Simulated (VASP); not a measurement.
Level of theory: LDA (Ceperley-Alder, Perdew-Zunger), VASP's LDA PAW potentials (set 64) (plane waves; VASP).

VASP ran on this input.

INCAR:
```
SYSTEM = Hg
PREC = Accurate; ENCUT = 300; LREAL = F
LASPH = T
EDIFF = 1E-6; NELM = 100; ALGO = Normal
LMAXMIX = 6
ISMEAR = -1; SIGMA = 0.1
ISIF = 2
LWAVE = F; LCHARG = F
```

KPOINTS:
```
Automatic
0
Gamma
  5 5 7
0 0 0
```

File POSCAR:
```
Hg
1
    5.3573660000     0.0000000000     0.0000000000
   -2.6786830000     4.6396150000     0.0000000000
    0.0000000000     0.0000000000     3.1215160000
Hg
3
Direct
  0.3030270000   0.6589520000   0.4828880000
  0.6780850000   0.3406730000   0.4974520000
  0.0188880000   0.0003750000   0.0196590000
```

POTCAR, in this order: Hg (LDA.64 set). Program: vasp_std.

Output of the run:

### OSZICAR
```
       N       E                     dE             d eps       ncg     rms          rms(c)
DAV:   1     0.204675751161E+03    0.20468E+03   -0.13787E+04  3912   0.102E+03
DAV:   2     0.324070262607E+01   -0.20144E+03   -0.19441E+03  4070   0.324E+02
DAV:   3    -0.279403425615E+01   -0.60347E+01   -0.59784E+01  4394   0.613E+01
DAV:   4    -0.281371733849E+01   -0.19683E-01   -0.19681E-01  4190   0.299E+00
DAV:   5    -0.281378080410E+01   -0.63466E-04   -0.63463E-04  4472   0.169E-01    0.568E+00
DAV:   6    -0.269844203983E+01    0.11534E+00   -0.29517E-01  4190   0.547E+00    0.436E+00
DAV:   7    -0.268410153905E+01    0.14341E-01   -0.49772E-02  4286   0.173E+00    0.173E+00
DAV:   8    -0.268248410187E+01    0.16174E-02   -0.62244E-03  4118   0.930E-01    0.128E-01
DAV:   9    -0.268247909948E+01    0.50024E-05   -0.11156E-04  4646   0.111E-01    0.352E-02
DAV:  10    -0.268248169886E+01   -0.25994E-05   -0.10331E-05  4298   0.381E-02    0.319E-03
DAV:  11    -0.268248173957E+01   -0.40711E-07   -0.14063E-06  2260   0.119E-02
   1 F= -.26824817E+01 E0= -.26745989E+01  d E =-.157657E-01
```

File OUTCAR:
```
------------------------ aborting loop because EDIFF is reached ----------------------------------------
  FORCE on cell =-STRESS in cart. coord.  units (eV):
  Direction    XX          YY          ZZ          XY          YZ          ZX
  --------------------------------------------------------------------------------------
  Total       -1.5662802     -1.8927138     -2.0160442      0.3113217     -0.0148270      0.0062609
  in kB      -32.3430687    -39.0837925    -41.6305176      6.4286710     -0.3061712      0.1292842
  external PRESSURE =     -37.6857929 kB  Pullay stress =       0.0000000 kB
  volume of cell :       77.59
      direct lattice vectors                 reciprocal lattice vectors
     5.357366000  0.000000000  0.000000000     0.186658892  0.107767563  0.000000000
    -2.678683000  4.639615000  0.000000000     0.000000000  0.215535125  0.000000000
     0.000000000  0.000000000  3.121516000     0.000000000  0.000000000  0.320357160
 POSITION                                       TOTAL-FORCE (eV/Angst)
 -----------------------------------------------------------------------------------
     -0.14170      3.05728      1.50734         0.363450      0.123281     -0.002284
      2.72019      1.58059      1.55280        -0.277710     -0.166076     -0.002416
      0.10019      0.00174      0.06137        -0.085740      0.042796      0.004701
 -----------------------------------------------------------------------------------
    total drift:                                0.000604      0.000178      0.000093
  FREE ENERGIE OF THE ION-ELECTRON SYSTEM (eV)
  ---------------------------------------------------
  free  energy   TOTEN  =        -2.6824817396 eV

  energy  without entropy=       -2.6667160457  energy(sigma->0) =       -2.67459889
```
(Selected blocks of OUTCAR.)

The structure comes from a computed database's Hg entry, with its lattice scaled by 0.98; how it stands against other phases isn't given here. The cell was not relaxed at this level, atoms are displaced from their ideal sites.
